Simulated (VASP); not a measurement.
Method: PBE GGA, VASP's PBE PAW potentials (set 64) (plane waves; VASP).

VASP ran on this input.

### KPOINTS
```
Automatic
0
gamma
  4 5 1
0 0 0
```

**INCAR**
```
ALGO  =  Normal
DIPOL  =  0.5 0.5 0.5
EDIFF  =  1E-5
EDIFFG  =  -0.03
ENCUT  =  400
GGA  =  PE
IBRION  =  2
IDIPOL  =  3
ISIF  =  2
ISMEAR  =  0
LASPH  =  T
LCHARG  =  F
LDIPOL  =  T
LMAXMIX  =  4
LREAL  =  F
LWAVE  =  T
NELM  =  100
NELMIN  =  4
NSW  =  120
PREC  =  Normal
SIGMA  =  0.05
SYSTEM  =  CuCl(110) slab
```

### POSCAR
```
CuCl(110) slab
1.0
  5.4224699100   0.0000000000   0.0000000000
  0.0000000000   3.8342655586   0.0000000000
  0.0000000000   0.0000000000  26.5373702854
Cu Cl
6 6
Cart
  4.7954355495   0.0000000000  17.2635305853
  3.1946726679   1.9171327793  16.2626121965
  5.4102556702   0.0000000000  14.4111524741
  2.6990207152   1.9171327793  12.1262178113
  0.4834377129   0.0000000000  10.2747580889
  2.0842005945   1.9171327793   9.2738397001
  1.4770477443   0.0000000000  16.1770858160
  4.2045499822   1.9171327793  18.2707949272
  1.2523005485   0.0000000000  12.3970252079
  3.9635355035   1.9171327793  14.1403450775
  1.4933150272   0.0000000000   8.2665753582
  4.1882826993   1.9171327793  10.3602844694
```

POTCAR, in this order: Cu Cl (PBE.64 set). Program: vasp_std.

The run wrote:

### OSZICAR
```
...
DAV:   3    -0.384887525865E+02    0.62307E-03   -0.41276E-03  1584   0.991E-01    0.143E-01
DAV:   4    -0.384886842828E+02    0.68304E-04   -0.83010E-04  1624   0.518E-01    0.103E-01
DAV:   5    -0.384886537085E+02    0.30574E-04   -0.17091E-04  1768   0.316E-01    0.742E-02
DAV:   6    -0.384886191805E+02    0.34528E-04   -0.16820E-04  1800   0.154E-01    0.363E-02
DAV:   7    -0.384886240070E+02   -0.48265E-05   -0.75388E-05  1360   0.101E-01
  37 F= -.38488624E+02 E0= -.38488624E+02  d E =-.153416E-01
       N       E                     dE             d eps       ncg     rms          rms(c)
DAV:   1    -0.384608291597E+02    0.27790E-01   -0.10470E+01  1184   0.130E+01    0.519E-01
DAV:   2    -0.384925759175E+02   -0.31747E-01   -0.35981E-01  1784   0.388E+00    0.353E-01
DAV:   3    -0.384905354121E+02    0.20405E-02   -0.12439E-02  1544   0.157E+00    0.231E-01
DAV:   4    -0.384903033630E+02    0.23205E-03   -0.14429E-03  1736   0.570E-01    0.188E-01
DAV:   5    -0.384901732589E+02    0.13010E-03   -0.38795E-04  1832   0.435E-01    0.137E-01
DAV:   6    -0.384899836181E+02    0.18964E-03   -0.82517E-04  1944   0.420E-01    0.542E-02
DAV:   7    -0.384899967308E+02   -0.13113E-04   -0.30111E-04  1800   0.267E-01    0.300E-02
DAV:   8    -0.384900064943E+02   -0.97635E-05   -0.40029E-05  1056   0.731E-02
  38 F= -.38490006E+02 E0= -.38490006E+02  d E =-.138249E-02
       N       E                     dE             d eps       ncg     rms          rms(c)
DAV:   1    -0.384532820317E+02    0.36715E-01   -0.13169E+01  1184   0.146E+01    0.602E-01
DAV:   2    -0.384931765571E+02   -0.39895E-01   -0.45422E-01  1784   0.430E+00    0.384E-01
DAV:   3    -0.384907246073E+02    0.24519E-02   -0.15603E-02  1576   0.183E+00    0.245E-01
DAV:   4    -0.384904364868E+02    0.28812E-03   -0.20905E-03  1712   0.788E-01    0.196E-01
DAV:   5    -0.384902959888E+02    0.14050E-03   -0.49957E-04  1824   0.535E-01    0.140E-01
DAV:   6    -0.384900950819E+02    0.20091E-03   -0.10086E-03  1888   0.386E-01    0.530E-02
DAV:   7    -0.384901120523E+02   -0.16970E-04   -0.30635E-04  1696   0.244E-01    0.330E-02
DAV:   8    -0.384901238523E+02   -0.11800E-04   -0.48027E-05  1072   0.101E-01    0.283E-02
DAV:   9    -0.384901252865E+02   -0.14341E-05   -0.20743E-05   824   0.106E-01
  39 F= -.38490125E+02 E0= -.38490125E+02  d E =-.150128E-02
       N       E                     dE             d eps       ncg     rms          rms(c)
DAV:   1    -0.384646080076E+02    0.25516E-01   -0.74850E+00  1152   0.109E+01    0.626E-01
DAV:   2    -0.384935935599E+02   -0.28986E-01   -0.33329E-01  1784   0.375E+00    0.330E-01
DAV:   3    -0.384917255638E+02    0.18680E-02   -0.12384E-02  1568   0.184E+00    0.239E-01
DAV:   4    -0.384915165446E+02    0.20902E-03   -0.23120E-03  1664   0.993E-01    0.178E-01
DAV:   5    -0.384914144739E+02    0.10207E-03   -0.44397E-04  1816   0.487E-01    0.130E-01
DAV:   6    -0.384912792626E+02    0.13521E-03   -0.61602E-04  1976   0.224E-01    0.633E-02
DAV:   7    -0.384912853335E+02   -0.60710E-05   -0.17561E-04  1672   0.142E-01    0.181E-02
DAV:   8    -0.384912951293E+02   -0.97958E-05   -0.44138E-05  1152   0.551E-02
  40 F= -.38491295E+02 E0= -.38491295E+02  d E =-.116984E-02
       N       E                     dE             d eps       ncg     rms          rms(c)
DAV:   1    -0.382404241014E+02    0.25086E+00   -0.68156E+01  1160   0.344E+01    0.189E+00
DAV:   2    -0.385121663157E+02   -0.27174E+00   -0.30719E+00  1776   0.110E+01    0.917E-01
DAV:   3    -0.384985642397E+02    0.13602E-01   -0.82976E-02  1688   0.612E+00    0.727E-01
DAV:   4    -0.384963062245E+02    0.22580E-02   -0.15742E-02  1680   0.307E+00    0.541E-01
DAV:   5    -0.384948259157E+02    0.14803E-02   -0.46115E-03  1880   0.109E+00    0.372E-01
DAV:   6    -0.384936824922E+02    0.11434E-02   -0.48966E-03  1856   0.628E-01    0.152E-01
DAV:   7    -0.384937566553E+02   -0.74163E-04   -0.15697E-03  1664   0.692E-01    0.766E-02
DAV:   8    -0.384937839992E+02   -0.27344E-04   -0.31615E-04  1792   0.288E-01    0.696E-02
DAV:   9    -0.384937854912E+02   -0.14920E-05   -0.30808E-05   952   0.984E-02
  41 F= -.38493785E+02 E0= -.38493785E+02  d E =-.366020E-02
       N       E                     dE             d eps       ncg     rms          rms(c)
DAV:   1    -0.384849392053E+02    0.88448E-02   -0.14856E+00  1152   0.454E+00    0.530E-01
DAV:   2    -0.384962033715E+02   -0.11264E-01   -0.12848E-01  1768   0.232E+00    0.192E-01
DAV:   3    -0.384956057486E+02    0.59762E-03   -0.37154E-03  1632   0.149E+00    0.167E-01
DAV:   4    -0.384954913409E+02    0.11441E-03   -0.10079E-03  1656   0.767E-01    0.108E-01
DAV:   5    -0.384954205248E+02    0.70816E-04   -0.32631E-04  2000   0.211E-01    0.714E-02
DAV:   6    -0.384954198965E+02    0.62837E-06   -0.12495E-04  1536   0.914E-02    0.266E-02
DAV:   7    -0.384954190636E+02    0.83283E-06   -0.10142E-05   776   0.117E-01
  42 F= -.38495419E+02 E0= -.38495419E+02  d E =-.163357E-02
       N       E                     dE             d eps       ncg     rms          rms(c)
DAV:   1    -0.384769556339E+02    0.18464E-01   -0.25875E+00  1152   0.600E+00    0.679E-01
DAV:   2    -0.384963943161E+02   -0.19439E-01   -0.22071E-01  1768   0.296E+00    0.253E-01
DAV:   3    -0.384953591437E+02    0.10352E-02   -0.59296E-03  1624   0.175E+00    0.223E-01
DAV:   4    -0.384951667664E+02    0.19238E-03   -0.16142E-03  1656   0.943E-01    0.145E-01
DAV:   5    -0.384950270869E+02    0.13968E-03   -0.52855E-04  2048   0.299E-01    0.976E-02
DAV:   6    -0.384950146805E+02    0.12406E-04   -0.23378E-04  1600   0.117E-01    0.367E-02
DAV:   7    -0.384950122383E+02    0.24422E-05   -0.17893E-05   840   0.155E-01
  43 F= -.38495012E+02 E0= -.38495012E+02  d E =-.122675E-02
       N       E                     dE             d eps       ncg     rms          rms(c)
DAV:   1    -0.384931063058E+02    0.19084E-02   -0.32968E-01  1152   0.213E+00    0.235E-01
DAV:   2    -0.384956699590E+02   -0.25637E-02   -0.28537E-02  1792   0.104E+00    0.983E-02
DAV:   3    -0.384955442780E+02    0.12568E-03   -0.55975E-04  1568   0.467E-01    0.860E-02
DAV:   4    -0.384955186026E+02    0.25675E-04   -0.16335E-04  1648   0.320E-01    0.587E-02
DAV:   5    -0.384954974798E+02    0.21123E-04   -0.67762E-05  1336   0.846E-02    0.373E-02
DAV:   6    -0.384955006889E+02   -0.32090E-05   -0.49304E-05  1152   0.335E-02
  44 F= -.38495501E+02 E0= -.38495501E+02  d E =-.171520E-02
       N       E                     dE             d eps       ncg     rms          rms(c)
DAV:   1    -0.384937426294E+02    0.17549E-02   -0.27066E-01  1152   0.194E+00    0.217E-01
DAV:   2    -0.384957509917E+02   -0.20084E-02   -0.22683E-02  1736   0.870E-01    0.757E-02
DAV:   3    -0.384956483415E+02    0.10265E-03   -0.30334E-04  1664   0.236E-01    0.687E-02
DAV:   4    -0.384956279868E+02    0.20355E-04   -0.12192E-04  1616   0.221E-01    0.427E-02
DAV:   5    -0.384956171833E+02    0.10803E-04   -0.19453E-05   768   0.126E-01    0.273E-02
DAV:   6    -0.384956175638E+02   -0.38052E-06   -0.91484E-05  1320   0.740E-02
  45 F= -.38495618E+02 E0= -.38495618E+02  d E =-.183207E-02
       N       E                     dE             d eps       ncg     rms          rms(c)
DAV:   1    -0.384926482740E+02    0.29689E-02   -0.79233E-01  1152   0.339E+00    0.257E-01
DAV:   2    -0.384967285007E+02   -0.40802E-02   -0.45998E-02  1704   0.140E+00    0.111E-01
DAV:   3    -0.384965855301E+02    0.14297E-03   -0.15635E-03  1592   0.912E-01    0.939E-02
DAV:   4    -0.384965465248E+02    0.39005E-04   -0.25744E-04  1640   0.368E-01    0.668E-02
DAV:   5    -0.384965114258E+02    0.35099E-04   -0.13989E-04  1632   0.890E-02    0.443E-02
DAV:   6    -0.384965127784E+02   -0.13526E-05   -0.45067E-05  1016   0.573E-02
  46 F= -.38496513E+02 E0= -.38496513E+02  d E =-.895215E-03
```

File OUTCAR:
```
------------------------ aborting loop because EDIFF is reached ----------------------------------------
  FORCE on cell =-STRESS in cart. coord.  units (eV):
  Direction    XX          YY          ZZ          XY          YZ          ZX
  --------------------------------------------------------------------------------------
  Total       -1.9916655     -2.0013065     -0.2006014      0.0000000      0.0000000      0.0000000
  in kB       -5.7834871     -5.8114830     -0.5825153      0.0000000      0.0000000      0.0000000
  external PRESSURE =      -4.0591618 kB  Pullay stress =       0.0000000 kB
  volume of cell :      551.74
      direct lattice vectors                 reciprocal lattice vectors
     5.422469910  0.000000000  0.000000000     0.184417805  0.000000000  0.000000000
     0.000000000  3.834265559  0.000000000     0.000000000  0.260806140  0.000000000
     0.000000000  0.000000000 26.537370285     0.000000000  0.000000000  0.037682709
 POSITION                                       TOTAL-FORCE (eV/Angst)
 -----------------------------------------------------------------------------------
      4.99315      0.00000     17.67614        -0.015697      0.000000      0.024945
      3.50453      1.91713     16.44402         0.014067      0.000000      0.010971
      4.99719      0.00000     15.12912         0.011408      0.000000     -0.011464
      2.28595      1.91713     11.40825         0.011408      0.000000      0.011464
      0.79329      0.00000     10.09335         0.014067      0.000000     -0.010971
      2.28192      1.91713      8.86123        -0.015697      0.000000     -0.024945
      1.46694      0.00000     16.41044         0.006292      0.000000      0.020631
      4.07143      1.91713     18.60207        -0.014573      0.000000     -0.007376
      1.30103      0.00000     12.26452        -0.001497      0.000000      0.005004
      4.01226      1.91713     14.27285        -0.001497      0.000000     -0.005004
      1.36020      0.00000      7.93530        -0.014573      0.000000      0.007376
      4.17817      1.91713     10.12693         0.006292      0.000000     -0.020631
 -----------------------------------------------------------------------------------
    total drift:                               -0.004358     -0.000000     -0.000025
  FREE ENERGIE OF THE ION-ELECTRON SYSTEM (eV)
  ---------------------------------------------------
  free  energy   TOTEN  =       -38.4965127784 eV

  energy  without entropy=      -38.4965127784  energy(sigma->0) =      -38.49651278

 reached required accuracy - stopping structural energy minimisation
```
(Selected blocks of OUTCAR.)

**CONTCAR**
```
CuCl(110) slab
   1.00000000000000
     5.4224699100000002    0.0000000000000000    0.0000000000000000
     0.0000000000000000    3.8342655585999998    0.0000000000000000
     0.0000000000000000    0.0000000000000000   26.5373702854000015
  Cu              Cl
     6     6
Direct
     0.9208258849046198    0.0000000000000000    0.6660849465077429
     0.6462969474022474    0.5000000000000000    0.6196551502992463
     0.9215699769863848    0.0000000000000000    0.5701063157551499
     0.4215699769863843    0.5000000000000000    0.4298936842448499
     0.1462969474022477    0.0000000000000000    0.3803448497007536
     0.4208258849046205    0.5000000000000000    0.3339150534922573
     0.2705298139446203    0.0000000000000000    0.6183900132341870
     0.7508446101923582    0.5000000000000000    0.7009764773888668
     0.2399327665697689    0.0000000000000000    0.4621602854212581
     0.7399327665697690    0.5000000000000000    0.5378397145787418
     0.2508446101923585    0.0000000000000000    0.2990235226111331
     0.7705298139446202    0.5000000000000000    0.3816099867658133
```

OUTCAR:
```
 val. band max:       -1.6967887398   @ k =   0.0000   0.0000   0.0000

 cond. band min:      -0.0783052467   @ k =   0.0000   0.4000   0.0000


 Fermi energy:        -1.4220305325

 k-point     1 :       0.0000    0.0000    0.0000
  band No.  band energies     occupation
      1     -17.7476      2.00000
      2     -17.6284      2.00000
      3     -17.5218      2.00000
      4     -17.4646      2.00000
      5     -17.0238      2.00000
      6     -17.0209      2.00000
      7      -7.2965      2.00000
      8      -7.1788      2.00000
      9      -7.0115      2.00000
     10      -6.9203      2.00000
     11      -6.5056      2.00000
     12      -6.4927      2.00000
     13      -6.2688      2.00000
     14      -6.1628      2.00000
     15      -6.1005      2.00000
     16      -6.0591      2.00000
     17      -6.0458      2.00000
     18      -5.8458      2.00000
     19      -5.7897      2.00000
     20      -5.7052      2.00000
     21      -5.4598      2.00000
     22      -5.4480      2.00000
     23      -4.7009      2.00000
     24      -4.6933      2.00000
     25      -4.3753      2.00000
     26      -4.3183      2.00000
     27      -3.7617      2.00000
     28      -3.7612      2.00000
     29      -3.4336      2.00000
     30      -3.4136      2.00000
     31      -3.3634      2.00000
     32      -3.3536      2.00000
     33      -3.0600      2.00000
     34      -3.0078      2.00000
     35      -2.9790      2.00000
     36      -2.9782      2.00000
     37      -2.8167      2.00000
     38      -2.8120      2.00000
     39      -2.7938      2.00000
     40      -2.7627      2.00000
     41      -2.6977      2.00000
     42      -2.6876      2.00000
     43      -2.6236      2.00000
     44      -2.6220      2.00000
     45      -2.3823      2.00000
     46      -2.3083      2.00000
     47      -2.2043      2.00000
     48      -2.1215      2.00000
     49      -2.0848      2.00000
     50      -2.0115      2.00000
     51      -1.7775      2.00000
...
```

The cell is a thin slab with vacuum, built from CuCl (zinc blende): (110) face.
